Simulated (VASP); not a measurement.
Computed with PBE GGA, VASP's PBE PAW potentials (set 64) (plane waves; VASP).

The input files of a VASP run:

POSCAR:
```
Sn
1
   -2.8635000000     2.8411840000     1.5992990000
    2.8635000000    -2.8411840000     1.5992990000
    2.8635000000     2.8411840000    -1.5992990000
Sn
2
Direct
  0.2500000000   0.7500000000   0.5000000000
 -0.0000000000   0.0056100000   0.0056100000
```

INCAR:
```
# general
SYSTEM   = Sn
PREC     = Accurate
ENCUT    = 400   # plane-wave cut-off (eV)
LREAL    = .FALSE.   # projection in real space or not
LASPH    = .TRUE.   # aspherical one-centre terms
KSPACING = 0.35
KGAMMA   = .TRUE.

# electronic loop
EDIFF    = 1E-6
NELM     = 100   # most electronic steps
ALGO     = Normal
LMAXMIX  = 4

# smearing
ISMEAR   = 1
SIGMA    = 0.1

# functional
GGA      = PE

# ions
ISIF     = 2

# output
LWAVE    = .FALSE.
LCHARG   = .FALSE.
```

POTCAR, in this order: Sn_d (PBE.64 set). Program: vasp_std.

Gaps are read on the run's mesh, which can miss a band edge. Unless said otherwise, spin-orbit coupling is left out, though it shifts the bands of the heavy elements here.

Question: Predict the energy per atom (σ→0), pressure, largest force, band gap (on the k-mesh).

Answer: 
```json
{
  "energy per atom (σ→0)": "-3.769 eV/atom",
  "band gap (on the k-mesh)": "none (metal, semimetal or under 0.01 eV)",
  "pressure": "5.05 GPa",
  "largest_force": "0.148 eV/Å"
}
```

**OSZICAR**
```
...
DAV:   5    -0.756645227918E+01   -0.17158E-01   -0.17157E-01  5954   0.420E+00    0.260E+00
DAV:   6    -0.754557657523E+01    0.20876E-01   -0.35495E-02  5790   0.305E+00    0.146E+00
DAV:   7    -0.753901398132E+01    0.65626E-02   -0.23955E-02  5730   0.243E+00    0.171E-01
DAV:   8    -0.753890090589E+01    0.11308E-03   -0.24875E-03  5122   0.735E-01    0.325E-02
DAV:   9    -0.753891150003E+01   -0.10594E-04   -0.71900E-05  5554   0.912E-02    0.146E-02
DAV:  10    -0.753890896662E+01    0.25334E-05   -0.83714E-06  5432   0.394E-02    0.288E-03
DAV:  11    -0.753890890778E+01    0.58844E-07   -0.44358E-07  2394   0.994E-03
   1 F= -.75389089E+01 E0= -.75387296E+01  d E =-.537785E-03
```

The crystal is Sn in a distorted beta structure: the tetragonal cell is strained to an orthorhombic one and one atom is moved slightly off its site, which gives the forces. The cell was not relaxed at this level. The run is one of a series of settings (KGAMMA = .TRUE., KSPACING = 0.35, KPOINTS file removed against the base run), some of them coarse on purpose.
